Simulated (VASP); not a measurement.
Level of theory: HSE06 screened hybrid, VASP's PBE PAW potentials (set 64) (plane waves; VASP 6.6.1).

The input files of a VASP run:

### INCAR
```
SYSTEM = KI
ISMEAR = 0   ! Gaussian
LMAXMIX = 4
NELM = 100
ENCUT = 300   ! plane-wave cut-off (eV)
PRECFOCK = Fast
EDIFF = 1E-6   ! SCF stop (eV)
LWAVE = .FALSE.
ISIF = 2
LASPH = .TRUE.   ! aspherical one-centre terms
HFSCREEN = 0.2   ! 1/Angstrom
ISYM = 3
AEXX = 0.25
ALGO = Normal   ! blocked Davidson
LCHARG = .FALSE.
LHFCALC = .TRUE.
SIGMA = 0.01   ! width (eV)
PREC = Accurate
LREAL = .FALSE.
GGA = PE   ! PBE
```

**KPOINTS**
```
Regular mesh
0
gamma
 4 4 4
```

POSCAR:
```
KI
1
    0.0000000000     3.5424350000     3.5424350000
    3.5424350000     0.0000000000     3.5424350000
    3.5424350000     3.5424350000     0.0000000000
K I
1 1
Direct
 -0.0003540000  -0.0017200000   0.0001060000
  0.5003540000   0.5017200000   0.4998940000
```

POTCAR, in this order: K_sv I (PBE.64 set). Program: vasp_std.

The run wrote:

OSZICAR:
```
       N       E                     dE             d eps       ncg     rms          rms(c)
DAV:   1    -0.130286192565E+04   -0.13029E+04   -0.49706E+03   880   0.740E+02
DAV:   2    -0.137495034737E+04   -0.72088E+02   -0.68722E+02  1104   0.198E+02
DAV:   3    -0.137909153779E+04   -0.41412E+01   -0.41295E+01  1116   0.456E+01
DAV:   4    -0.137927933100E+04   -0.18779E+00   -0.18769E+00  1416   0.963E+00
DAV:   5    -0.645819808996E+01    0.13728E+04   -0.52690E+00   864   0.215E+01    0.396E+00
DAV:   6    -0.640715184088E+01    0.51046E-01   -0.50878E-01   976   0.491E+00    0.379E+00
DAV:   7    -0.640801770215E+01   -0.86586E-03   -0.10545E-01  1028   0.194E+00    0.287E+00
DAV:   8    -0.641086750012E+01   -0.28498E-02   -0.14544E-02  1176   0.813E-01    0.188E+00
DAV:   9    -0.641252840216E+01   -0.16609E-02   -0.27204E-03  1164   0.352E-01    0.109E+00
DAV:  10    -0.641359572931E+01   -0.10673E-02   -0.82450E-04  1232   0.202E-01    0.606E-01
DAV:  11    -0.641423431062E+01   -0.63858E-03   -0.30690E-04  1056   0.132E-01    0.332E-01
DAV:  12    -0.641459482250E+01   -0.36051E-03   -0.14525E-04  1008   0.906E-02    0.178E-01
DAV:  13    -0.641478979992E+01   -0.19498E-03   -0.69504E-05  1000   0.622E-02    0.961E-02
DAV:  14    -0.641489268460E+01   -0.10288E-03   -0.34286E-05  1000   0.422E-02    0.522E-02
DAV:  15    -0.641494608962E+01   -0.53405E-04   -0.16584E-05   996   0.289E-02    0.293E-02
DAV:  16    -0.641497343181E+01   -0.27342E-04   -0.81051E-06   992   0.196E-02    0.172E-02
DAV:  17    -0.641498727847E+01   -0.13847E-04   -0.39270E-06  1000   0.135E-02    0.107E-02
DAV:  18    -0.641499422574E+01   -0.69473E-05   -0.19167E-06   988   0.921E-03    0.700E-03
DAV:  19    -0.641499768047E+01   -0.34547E-05   -0.91230E-07   868   0.635E-03    0.470E-03
DAV:  20    -0.641499938303E+01   -0.17026E-05   -0.46721E-07   712   0.464E-03    0.324E-03
DAV:  21    -0.641500021647E+01   -0.83344E-06   -0.24177E-07   628   0.341E-03
   1 F= -.64150002E+01 E0= -.64150002E+01  d E =-.155012E-16
```

### OUTCAR
```
------------------------ aborting loop because EDIFF is reached ----------------------------------------
  FORCE on cell =-STRESS in cart. coord.  units (eV):
  Direction    XX          YY          ZZ          XY          YZ          ZX
  --------------------------------------------------------------------------------------
  Total        0.1039353      0.1028923      0.1046453      0.0005155      0.0005065      0.0002546
  in kB        1.8730014      1.8542054      1.8857948      0.0092901      0.0091282      0.0045879
  external PRESSURE =       1.8710006 kB  Pullay stress =       0.0000000 kB
  volume of cell :       88.91
      direct lattice vectors                 reciprocal lattice vectors
     0.000000000  3.542435000  3.542435000    -0.141145850  0.141145850  0.141145850
     3.542435000  0.000000000  3.542435000     0.141145850 -0.141145850  0.141145850
     3.542435000  3.542435000  0.000000000     0.141145850  0.141145850 -0.141145850
  FREE ENERGIE OF THE ION-ELECTRON SYSTEM (eV)
  ---------------------------------------------------
  free  energy   TOTEN  =        -6.4150002165 eV

  energy  without entropy=       -6.4150002165  energy(sigma->0) =       -6.41500022

  exchange ACFDT corr.  =         0.00000000  see jH, gK, PRB 81, 115126
```
(Selected blocks of OUTCAR.)

OUTCAR:
```
 val. band max:       -1.1978671246   @ k =   0.0000   0.0000   0.0000

 cond. band min:       3.7570868194   @ k =   0.0000   0.0000   0.0000


 Fermi energy:        -1.1426968134

 k-point     1 :       0.0000    0.0000    0.0000
  band No.  band energies     occupation
      1     -32.0451      2.00000
      2     -14.1748      2.00000
      3     -14.1748      2.00000
      4     -14.1747      2.00000
      5     -12.5796      2.00000
      6      -1.1979      2.00000
      7      -1.1979      2.00000
      8      -1.1979      2.00000
      9       3.7571      0.00000
     10       6.4703      0.00000
     11       6.4706      0.00000
     12       6.4708      0.00000

 k-point     2 :       0.2500    0.0000    0.0000
  band No.  band energies     occupation
      1     -32.0441      2.00000
      2     -14.2573      2.00000
      3     -14.1750      2.00000
      4     -14.1749      2.00000
      5     -12.4234      2.00000
      6      -1.9732      2.00000
      7      -1.3756      2.00000
      8      -1.3755      2.00000
      9       4.8638      0.00000
     10       6.4854      0.00000
     11       7.1047      0.00000
     12       7.1049      0.00000

 k-point     3 :       0.0000    0.2500    0.0000
  band No.  band energies     occupation
      1     -32.0441      2.00000
      2     -14.2573      2.00000
      3     -14.1750      2.00000
      4     -14.1749      2.00000
      5     -12.4234      2.00000
      6      -1.9732      2.00000
      7      -1.3756      2.00000
      8      -1.3755      2.00000
      9       4.8639      0.00000
     10       6.4858      0.00000
     11       7.1048      0.00000
     12       7.1051      0.00000

 k-point     4 :       0.0000    0.0000    0.2500
  band No.  band energies     occupation
      1     -32.0441      2.00000
      2     -14.2573      2.00000
      3     -14.1750      2.00000
      4     -14.1749      2.00000
      5     -12.4234      2.00000
      6      -1.9732      2.00000
...
```

At this cut-off the stress carries a Pulay error, which pulls relaxed volumes low.  Unless said otherwise, spin-orbit coupling is left out, though it shifts the bands of the heavy elements here.

The structure comes from a computed database's KI entry; how it stands against other phases isn't given here. The cell was not relaxed at this level, atoms are displaced from their ideal sites. The run is one of a series of settings (AEXX = 0.25, GGA = PE, HFSCREEN = 0.2, ISYM = 3, LHFCALC = .TRUE., PRECFOCK = Fast, KPOINTS 4×4×4 Γ-centred mesh against the base run), some of them coarse on purpose.
